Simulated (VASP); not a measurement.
Input:

```
NaCl
1.0
    0.00000     2.79596     2.79596
    2.79596     0.00000     2.79596
    2.79596     2.79596     0.00000
Cl Na
1 1
Direct
  0.00000   0.00000   0.00000
  0.50000   0.50000   0.50000
```

The numbers are results of PBEsol GGA, VASP's PBE PAW potentials (set 64) (plane waves; VASP), not measurements. Run with 400 eV cut-off, 10×10×10 Γ-centred mesh, Gaussian smearing of 0.010 eV, potentials Cl Na_pv.

Give the direction-averaged independent-particle dielectric function (no local fields, no excitons; a broadening of 0.1 eV leaves a tail below the gap, and fine structure carries the noise of the k-mesh).

```json
[
 {"ħω (eV)": "0.00", "ε₁": "2.82", "ε₂": "0.00"},
 {"ħω (eV)": "0.40", "ε₁": "2.82", "ε₂": "0.00"},
 {"ħω (eV)": "0.80", "ε₁": "2.83", "ε₂": "0.00"},
 {"ħω (eV)": "1.20", "ε₁": "2.85", "ε₂": "0.01"},
 {"ħω (eV)": "1.60", "ε₁": "2.87", "ε₂": "0.01"},
 {"ħω (eV)": "2.00", "ε₁": "2.90", "ε₂": "0.01"},
 {"ħω (eV)": "2.50", "ε₁": "2.96", "ε₂": "0.01"},
 {"ħω (eV)": "2.90", "ε₁": "3.02", "ε₂": "0.02"},
 {"ħω (eV)": "3.30", "ε₁": "3.09", "ε₂": "0.02"},
 {"ħω (eV)": "3.70", "ε₁": "3.18", "ε₂": "0.03"},
 {"ħω (eV)": "4.10", "ε₁": "3.31", "ε₂": "0.04"},
 {"ħω (eV)": "4.60", "ε₁": "3.53", "ε₂": "0.06"},
 {"ħω (eV)": "5.00", "ε₁": "3.79", "ε₂": "0.19"},
 {"ħω (eV)": "5.40", "ε₁": "4.11", "ε₂": "0.63"},
 {"ħω (eV)": "5.80", "ε₁": "4.10", "ε₂": "0.56"},
 {"ħω (eV)": "6.20", "ε₁": "4.30", "ε₂": "1.37"},
 {"ħω (eV)": "6.70", "ε₁": "4.80", "ε₂": "1.11"},
 {"ħω (eV)": "7.10", "ε₁": "4.19", "ε₂": "2.13"},
 {"ħω (eV)": "7.50", "ε₁": "5.37", "ε₂": "2.71"},
 {"ħω (eV)": "7.90", "ε₁": "3.96", "ε₂": "2.34"},
 {"ħω (eV)": "8.30", "ε₁": "4.04", "ε₂": "4.55"},
 {"ħω (eV)": "8.80", "ε₁": "3.06", "ε₂": "4.62"},
 {"ħω (eV)": "9.20", "ε₁": "1.02", "ε₂": "2.97"},
 {"ħω (eV)": "9.60", "ε₁": "2.92", "ε₂": "3.16"},
 {"ħω (eV)": "10.00", "ε₁": "1.54", "ε₂": "3.25"},
 {"ħω (eV)": "10.40", "ε₁": "1.78", "ε₂": "4.37"},
 {"ħω (eV)": "10.90", "ε₁": "0.46", "ε₂": "4.64"},
 {"ħω (eV)": "11.30", "ε₁": "0.19", "ε₂": "3.79"},
 {"ħω (eV)": "11.70", "ε₁": "-1.05", "ε₂": "3.10"},
 {"ħω (eV)": "12.10", "ε₁": "-0.70", "ε₂": "2.35"},
 {"ħω (eV)": "12.50", "ε₁": "-1.10", "ε₂": "2.35"},
 {"ħω (eV)": "13.00", "ε₁": "-0.37", "ε₂": "1.82"}
]
```
On this mesh, which is too coarse to tell true peaks from noise of the k-point sampling, ε₂ peaks at 6.2 eV (height 1.4), 7.6 eV (height 3.5), 8.9 eV (height 5.4), 9.8 eV (height 4.5), 10.9 eV (height 4.6); ε₁(0) averages 2.82, so the electronic refractive index below the gap tends to √2.82 = 1.68.

The structure comes from a measured NaCl entry (Fm-3m) of the Crystallography Open Database, whose conditions weren't checked. It was relaxed first.
